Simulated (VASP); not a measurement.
These are PBE GGA, VASP's PBE PAW potentials (set 64) (plane waves; VASP) values and carry that method's errors.

VASP ran on this input.

### POSCAR
```
SnO
1
    3.6492952918     0.0000000000     0.0000000000
    0.0000000000     3.6492952918     0.0000000000
    0.0000000000    -0.0000000000     4.1880368519
Sn O
2 2
Direct
  0.5000000000   1.0000000000   0.7187347163
  0.0000000000   0.5000000000   0.2812652837
  0.5000000000   0.5000000000   0.0000000000
  0.0000000000   1.0000000000   0.0000000000
```

**INCAR**
```
SYSTEM = SnO
PREC = Accurate
ENCUT = 620
EDIFF = 1E-6
NELM = 100
ALGO = Normal
LREAL = .FALSE.
LASPH = .TRUE.
ISMEAR = 1
SIGMA = 0.1
GGA = PE
LMAXMIX = 4
LWAVE = .FALSE.
LCHARG = .FALSE.
IBRION = 2
ISIF = 3
NSW = 40
EDIFFG = -0.02
PSTRESS = 200
```

KPOINTS:
```
kpoints
0
Gamma
8 8 7
0 0 0
```

POTCAR, in this order: Sn_d O (PBE.64 set). Program: vasp_std.

Without a dispersion term in the relaxation, distances and binding between the weakly bound layers, chains or molecules are unreliable, and so is what depends on them. Unless said otherwise, spin-orbit coupling is left out, though it shifts the bands of the heavy elements here.

Question: What does the run give for the energy per atom (σ→0, without the pressure–volume term) and band gap (on the k-mesh)?

Answer: 
The energy per atom (σ→0) is -5.468 eV/atom and the band gap (on the k-mesh) is none (metal, semimetal or under 0.01 eV).

**OSZICAR**
```
...
DAV:   8    -0.218896554151E+02    0.21623E-02   -0.41302E-01  4320   0.534E+00    0.914E-01
DAV:   9    -0.218730589778E+02    0.16596E-01   -0.12573E-01  4624   0.423E+00    0.221E-01
DAV:  10    -0.218741649774E+02   -0.11060E-02   -0.13757E-02  4240   0.129E+00    0.147E-01
DAV:  11    -0.218736994462E+02    0.46553E-03   -0.28607E-03  4448   0.629E-01    0.206E-02
DAV:  12    -0.218737440977E+02   -0.44651E-04   -0.46805E-04  3096   0.141E-01    0.295E-02
DAV:  13    -0.218737342302E+02    0.98675E-05   -0.42436E-05  4304   0.749E-02    0.621E-03
DAV:  14    -0.218737347771E+02   -0.54694E-06   -0.36593E-06  3024   0.149E-02
   1 F= -.14911512E+02 E0= -.14911531E+02  d E =-.149115E+02
```

The compound is SnO in the litharge structure. It was relaxed first under an external pressure of 20 GPa. F and E0 in the last line of OSZICAR include the pressure–volume term; the energies in the DAV lines don't.
